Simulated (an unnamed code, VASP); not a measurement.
# Cross-check of AlN between VASP and the unnamed code, part 2 of 2

Wanted: the spread between two codes on one cell, functional and k mesh. The cell is generated by rule, not measured, and may not be a known phase. The cell is taken from a series of runs on this material, whose earlier steps may have relaxed, scaled, displaced or heated it; both programs get it as it stands.

VASP 6.6.1 and the unnamed code.

So far: Set-up; VASP: zone-centre phonons, LDA.

The structure was built from a prototype and need not be the compound's stable phase.

### Step 3. The unnamed code: zone-centre phonons, LDA

Level of this step: the unnamed code beside VASP: Kohn-Sham DFT, plane waves, LDA (unnamed code).

The unnamed code runs on its PAW soft_1 files.

The same cell, functional (in two slightly different forms), mesh and smearing now go to the unnamed code, which takes its cutoff from its data sets.

Contents of input.yaml:

```yaml
crystal:
  lattice:
    - [2.569778269, 0.0, 0.0]
    - [0.0, 2.569778269, 0.0]
    - [0.0, 0.0, 2.569778269]
  atoms:
    - { symbol: Al, position: [0.0, 0.0, 0.0] }
    - { symbol: "N", position: [0.5, 0.5, 0.5] }
kpoints:
  mp_grid: { grid: [16, 16, 16] }
hamiltonian:
  xc: lda
  pseudopotentials: { kind: paw, paw: { folder: soft_1 }, xc_functional: pbe }
scf:
  occupations: { method: methfessel_paxton, width: 0.2 }
output:
  eigenvalues: true
phonons:
  method: dfpt
  qmesh: [4, 4, 4]
  temperatures: { t_max: 1000, t_step: 50 }
  qpath:
    path:
      - [[0.0, 0.0, 0.0], [0.0, 0.5, 0.0], [0.5, 0.5, 0.0], [0.0, 0.0, 0.0], [0.5, 0.5, 0.5], [0.0, 0.5, 0.0]]
      - [[0.5, 0.5, 0.5], [0.5, 0.5, 0.0]]
    npoints: 10
```

On the command line:

```console
> dft run input.yaml --threads 4 --pin off --max-ram 10240MiB --backend cpu --events-out ev --progress --plain --runs-dir out
```

Numbers of over 12 decimals in the logs are rounded to 6 here.

Output:

```text
Engine: dft, aarch64-unknown-linux-gnu
Pseudopotentials: kind: paw
Pseudopotential: Al, paw, valence charge 3, recommended cutoff 420 eV (normal), soft_1/Al.paw
Pseudopotential: N, paw, valence charge 5, recommended cutoff 420 eV (normal), soft_1/N.paw
Functional definition: SPW92
  exchange = slater_x
  correlation = pw_c
Crystal: 2 atoms, lattice volume = 16.970 Å³
Basis set: ecut = 420 eV, 341 PW (Γ), exchange–correlation on 36×36×36 points (8 copies of the dense FFT grid, shifted against one another)
Bands: 8, of which v1, the nominal top of the filled ones, is band 4 counted from 1 (3 counted from 0)
Symmetry: 48 space group operations
k-points: 165 of 4096
Non-local potential: Al, projectors of the file, l = 0: 2, l = 1: 2, l = 2: 1
Non-local potential: N, projectors of the file, l = 0: 2, l = 1: 2, l = 2: 1
PAW form: soft (Blöchl's): semilocal exchange-correlation on the pseudo side does not see the compensation charge
PAW frozen core: Al, regenerated for the run's functional, and the local potential with it (the file was generated under x = pbe(κ = 0.804, μ = 0.219515), c = pbe(β = 0.066725))
PAW frozen core: N, regenerated for the run's functional, and the local potential with it (the file was generated under x = pbe(κ = 0.804, μ = 0.219515), c = pbe(β = 0.066725))
PAW one-centre angular grid: Al, 110 points (default); XC on 64 Gauss nodes
PAW one-centre angular grid: N, 110 points (default); XC on 64 Gauss nodes
Initial density: superposition of atomic densities (chi_scale 0.1, normalization cell, long waves kept (reshape's long-wave potential 0.00 eV rms))
Initial wavefunctions: pseudopotential atomic-orbital guess
Functional: x = slater, c = lda
SCF iter   1: F=—  HF=-887.349383 eV  |F-HF|=—  |Δ(HF+E_count)|=         —  Δρ=1.17e-1  dr2=3.03e0  ethr=3.10e-3  ⟨swp⟩=4.9  Hψ=8860  notcnv=0
preconditioner: auto → none  [metal: Δε(μ)=0.074 eV  Ē_g=15.685 eV  σ=0.200 eV  W_gap=0.30  n_scr=0 (ndim 8)  ℏωp=25.5 eV  f_vac=0.000  D(μ)=0.05/eV (n_scr^D=0)]
SCF iter   2: F=—  HF=-886.531165 eV  |F-HF|=—  |Δ(HF+E_count)|=   8.18e-1  S|Δr|=    0.00e0  Δρ=3.43e-2  dr2=2.67e-1  ethr=3.10e-3  ⟨swp⟩=2.6  Hψ=3753  notcnv=0
SCF iter   3: F=—  HF=-886.444712 eV  |F-HF|=—  |Δ(HF+E_count)|=   8.65e-2  S|Δr|=    0.00e0  Δρ=5.68e-3  dr2=2.20e-3  ethr=3.10e-3  ⟨swp⟩=2.6  Hψ=2236  notcnv=0
SCF iter   4: F=—  HF=-886.443983 eV  |F-HF|=—  |Δ(HF+E_count)|=   7.29e-4  S|Δr|=    0.00e0  Δρ=7.28e-4  dr2=1.03e-4  ethr=2.74e-5  ⟨swp⟩=2.3  Hψ=2228  notcnv=0
SCF iter   5: F=—  HF=-886.443962 eV  |F-HF|=—  |Δ(HF+E_count)|=   2.11e-5  S|Δr|=    0.00e0  Δρ=1.63e-4  dr2=5.93e-6  ethr=1.28e-6  ⟨swp⟩=2.2  Hψ=1791  notcnv=0
SCF iter   6: F=—  HF=-886.443961 eV  |F-HF|=—  |Δ(HF+E_count)|=   1.49e-6  S|Δr|=    0.00e0  Δρ=3.86e-6  dr2=1.46e-9  ethr=7.41e-8  ⟨swp⟩=1.7  Hψ=1620  notcnv=0
SCF iter   7: F=—  HF=-886.443960 eV  |F-HF|=—  |Δ(HF+E_count)|=   1.92e-7  S|Δr|=    0.00e0  Δρ=1.32e-6  dr2=3.55e-10  ethr=1.82e-11  ⟨swp⟩=2.4  Hψ=1932  notcnv=0
SCF iter   8: F=-886.443960 eV  HF=-886.443960 eV  |F-HF|=3.52e-12  |Δ(HF+E_count)|=  8.56e-11  S|Δr|=    0.00e0  Δρ=1.79e-7  dr2=4.21e-12  ethr=1.00e-12  ⟨swp⟩=3.8  Hψ=5191  notcnv=0
the search or the solves at the SCF's close seem to have found levels that the self-consistency loop had missed (the run counts 1). By its estimate they hold under 1e-12 electrons; where the run keeps them, the occupations were computed again with them
SCF 1 converged in 8 iterations: F = -886.443960 eV  dr2 = 4.21e-12
  greatest PAW one-centre occupation: 0.801 electrons in one spin orbital (limit 2), on the N atom at site 1 (counted from 0), in its partial waves of l = 0
Initial density: read from a saved state, or passed on in memory by an earlier SCF of this step, an earlier step, the calling program or the single point that the run made first
iter 1 solved again at ethr=1.74e-7 eV; its pass at ethr=3.10e-3 eV (dr2=1.40e-5 eV) is discarded
SCF iter   1: F=—  HF=-886.443960 eV  |F-HF|=—  |Δ(HF+E_count)|=         —  Δρ=2.49e-7  dr2=6.08e-12  ethr=1.74e-7  ⟨swp⟩=2.2  Hψ=12355  notcnv=0
eigensolver tolerance schedule: the retry pair's looser diagonalisation over-reported the residual by 2294318.32 of it (diagonalisation noise at an unbounded share of the residual, at the tolerance the schedule requests for it); recorded, not acted on — ethr = c·dr2/N_el stays at c = 1.0e-1
preconditioner: auto → none  [metal: Δε(μ)=0.031 eV  Ē_g=14.819 eV  σ=0.200 eV  W_gap=0.13  n_scr=0 (ndim 8)  ℏωp=25.5 eV  f_vac=0.000  D(μ)=0.53/eV (n_scr^D=0)]
SCF iter   2: F=—  HF=-886.443960 eV  |F-HF|=—  |Δ(HF+E_count)|=   1.18e-7  S|Δr|=    0.00e0  Δρ=1.23e-7  dr2=1.30e-12  ethr=1.00e-12  ⟨swp⟩=4.9  Hψ=5663  notcnv=0
SCF iter   3: F=-886.443960 eV  HF=-886.443960 eV  |F-HF|=4.55e-13  |Δ(HF+E_count)|=  2.27e-13  S|Δr|=    0.00e0  Δρ=7.03e-8  dr2=3.63e-13  ethr=1.00e-12  ⟨swp⟩=1.0  Hψ=3307  notcnv=0
SCF 2 converged in 3 iterations: F = -886.443960 eV  dr2 = 3.63e-13
phonons: the bands overlap, so this run is a metal and interpolates without the dipole-dipole term. If the crystal is really an insulator or semiconductor, its LO-TO splitting is missing
NSCF: frozen V_eff on 165 k-points
NSCF: frozen V_eff on 405 k-points
[...]
NSCF: frozen V_eff on 2592 k-points
DFPT response loops at q = (0, 0, 0.25) (fractional): mixed as the last ones told, above
NSCF: frozen V_eff on 1458 k-points
DFPT response loops at q = (0, 0, -0.5) (fractional): mixed as the last ones told, above
NSCF: frozen V_eff on 4608 k-points
DFPT response loops at q = (0, 0.25, 0.25) (fractional): mixed as the last ones told, above
NSCF: frozen V_eff on 2592 k-points
DFPT response loops at q = (0, 0.25, -0.5) (fractional): mixed as the last ones told, above
NSCF: frozen V_eff on 1458 k-points
DFPT response loops at q = (0, -0.5, -0.5) (fractional): mixed as the last ones told, above
NSCF: frozen V_eff on 4352 k-points
DFPT response loops at q = (0.25, 0.25, 0.25) (fractional): mixed as the last ones told, above
NSCF: frozen V_eff on 4608 k-points
DFPT response loops at q = (0.25, 0.25, -0.5) (fractional): mixed as the last ones told, above
NSCF: frozen V_eff on 2592 k-points
DFPT response loops at q = (0.25, -0.5, -0.5) (fractional): mixed as the last ones told, above
NSCF: frozen V_eff on 810 k-points
DFPT response loops at q = (-0.5, -0.5, -0.5) (fractional): mixed as the last ones told, above
SCF converged after 8 iterations
Stability not checked: this state was not tested for a lower state beside it, because cold or Methfessel-Paxton smearing, or corrected tetrahedra, fill the levels in a way that the test cannot read (fill_not_monotonic; see scf.lower_state_search)
Free energy (F): -886.443960 eV
Harris-Foulkes:  -886.443960 eV  (|F-HF|=3.52e-12)
Internal energy: -886.443838 eV  (E = F + TS)
E sigma→0 (E₀):  -886.443930 eV
Entropy (-TS):   -0.000122 eV (-0.061 meV/atom)
Fermi energy:    12.290005 eV
--- Per-component energies (eV) ---
  E_band       = 41.111890
  E_kinetic    = 156.298934
  E_local      = -149.390442  (includes V_loc(G=0)·N_el)
  E_nonlocal   = 46.089765
  E_hartree    = 59.897293
  E_xc         = -98.468374
  E_vxc        = -107.404762  (∫ρ·V_xc dr)
  E_paw        = -563.325882  (= ΣΔE_a)
  E_vpaw       = -24.277022  (= ΣTr[D̂ρ^β])
  E_aug_tail   = 0.000858  (compensation charges beyond the density's cutoff)
  E_ewald      = -337.681752
  E_core_change = 0.135761  (= ΣΔE_core)
  E_smearing   = -0.000122  (= −TS)
  E_closure    = 0.000000  (closes the sum)
  Σ components = -886.443960   (vs F -886.443960, Δ=0.00e0)
--- Band table (eV; the first three rows and the last of 165) ---
  k-point 0: bands = ["-6.2508", "10.7122", "10.7122", "10.7122", "13.7332", "18.4979", "18.4979", "28.4071"]
  k-point 1: bands = ["-6.1822", "10.0652", "10.7472", "10.7472", "14.0731", "18.5794", "18.8300", "28.2654"]
  k-point 2: bands = ["-5.9785", "8.7061", "10.8488", "10.8488", "14.6358", "18.8226", "19.6366", "27.8481"]
  k-point 164: bands = ["0.7509", "7.1409", "7.1409", "7.1409", "13.7655", "13.7655", "13.7655", "20.2302"]
--- Phonons (Γ-DFPT): 2 representative perturbations + reference (Σ response iterations 6) ---
  ASR residual: 1.478e-4 → 0.000e0 eV/Å²; symmetrization residual: 1.097e-6 eV/Å²
  ASR residual per site (eV/Å²): 1.01e-5 1.48e-4
  Γ frequencies (cm⁻¹): -269.76 -269.76 -269.76 0.00 0.00 0.00
--- Phonons (arbitrary-q DFPT): 10 irreducible q on the 4×4×4 mesh ---
  q = [0.0000, 0.0000, 0.0000] (star 1, of the zone-centre solve; hermiticity 8.89e-7, symmetrization 1.14e-13): -269.76 -269.76 -269.76 -0.00 -0.00 0.00
  q = [0.0000, 0.0000, 0.2500] (star 6, 4 solved perturbations in 4032 linear systems a pass and spin channel, the states on 1296 of 4096 k-point pairs; hermiticity 2.26e-7, symmetrization 1.44e-14): -387.43 -387.43 -164.70 -164.70 327.20 431.51
  q = [0.0000, 0.0000, -0.5000] (star 3, 4 solved perturbations in 2268 linear systems a pass and spin channel, the states on 729 of 4096 k-point pairs; hermiticity 1.23e-14, symmetrization 1.62e-14): -561.61 -561.61 -221.76 -221.76 479.32 593.35
  q = [0.0000, 0.2500, 0.2500] (star 12, 4 solved perturbations in 7056 linear systems a pass and spin channel, the states on 2304 of 4096 k-point pairs; hermiticity 8.75e-8, symmetrization 1.71e-15): -496.89 -196.01 167.17 252.84 412.93 435.20
  q = [0.0000, 0.2500, -0.5000] (star 12, 6 solved perturbations on 1296 of 4096 k-point pairs; hermiticity 8.57e-8, symmetrization 1.18e-15): -706.87 -224.79 -151.99 207.11 507.49 559.21
  q = [0.0000, -0.5000, -0.5000] (star 3, 4 solved perturbations in 2268 linear systems a pass and spin channel, the states on 729 of 4096 k-point pairs; hermiticity 2.69e-8, symmetrization 4.95e-16): -1119.95 -233.90 316.76 316.76 519.83 519.83
  q = [0.2500, 0.2500, 0.2500] (star 8, 2 solved perturbations on 2176 of 4096 k-point pairs; hermiticity 9.21e-8, symmetrization 8.68e-15): -139.97 -62.48 -62.48 341.75 341.75 478.69
  q = [0.2500, 0.2500, -0.5000] (star 12, 4 solved perturbations in 7056 linear systems a pass and spin channel, the states on 2304 of 4096 k-point pairs; hermiticity 6.81e-8, symmetrization 9.48e-15): -366.84 -319.49 181.48 194.77 480.64 518.07
  q = [0.2500, -0.5000, -0.5000] (star 6, 4 solved perturbations in 4032 linear systems a pass and spin channel, the states on 1296 of 4096 k-point pairs; hermiticity 9.64e-8, symmetrization 1.11e-14): -522.55 198.90 276.42 276.42 470.28 470.28
  q = [-0.5000, -0.5000, -0.5000] (star 1, 2 solved perturbations on 405 of 4096 k-point pairs; hermiticity 7.14e-14, symmetrization 1.24e-13): 246.11 246.11 246.11 368.90 368.90 368.90
  sum rule: each row above includes the acoustic sum rule's correction from the zone centre's row sums; it moved no ω² by more than (1.69 cm⁻¹)²
  mesh force constants: q→R imaginary residual 2.93e-18; ASR residual 1.478e-4 → 0.000e0 eV/Å²; symmetrization residual 6.217e-15 eV/Å²
  interpolated dispersion: 62 rows × 6 modes
  density of states and harmonic sums: on the 24×24×24 q-mesh, interpolated from the force constants of a 4×4×4 supercell (no non-analytic term)
  largest difference from the sums on the solved wave vectors: F 3.41e-2 eV, S 4.40e-5 and C_V 1.33e-5 eV/K
  zero-point energy: 0.078294 eV/cell   skipped modes (ω ≤ 0): 1107, of them read as no rigid motion or as one in doubt: 1104 (2.416e0 modes/cell left out, lowest -1119.95 cm⁻¹)   left out of the sums: 4.03e-1 of the cell's modes: C_V's classical limit lies that fraction below 3 k_B per atom; for a crystal, a wire or a layer, F and S can be off by more, and a phonons.interpolated_qmesh denser along its periods is the remedy for the sampling
```

Run time: 97 s. Hardware: 4 threads of Arm Neoverse V1, shared host; peak memory 0.99 GiB.

### Step 4. Comparison

Known differences besides the potentials themselves: the two LDA forms differ slightly; VASP's run holds the zone centre alone; the cutoff is 420 eV in the unnamed code and 600 eV in VASP; VASP's log shows a relativistic correction to its local exchange, the unnamed code's none. Total energies have different zeros and are not compared.

Compared:

```
                                                   quantity  unnamed   VASP  difference
optical mode 1 to 3 (imaginary, printed as negative) (cm⁻¹)  -269.8  -263.3        -6.5
```

Modes are paired by rising frequency, not by their patterns, so a pair may set unlike modes beside each other; they are those without the splitting of longitudinal modes.

### Step 5. Results

```
r.m.s. difference of the optical zone-centre modes, each program's sorted by frequency (zone-centre phonons, LDA) : 6.5 cm⁻¹
```

**Reading.** The r.m.s. difference of the optical zone-centre modes, each program's sorted by frequency is 6.5 cm⁻¹ (zone-centre phonons, LDA). Such differences can come from data sets, numerical settings and the points named under the comparisons, not from the functional's error against experiment.

[Lines on the potential files, build, host, timing and source positions are cut from VASP's logs without a mark.]

[Logs are printed without paths, hosts, clocks, repeated set-up lines and the standing remarks that a program may print on its own settings, such as how far it seeks lower states.]

[Hosts, paths, dates, database ids (printed as entryN), source tags and the programs' standing remarks are cut or masked in the printed files.]

[VASP runs that did not converge can be left out without a line of their own.]
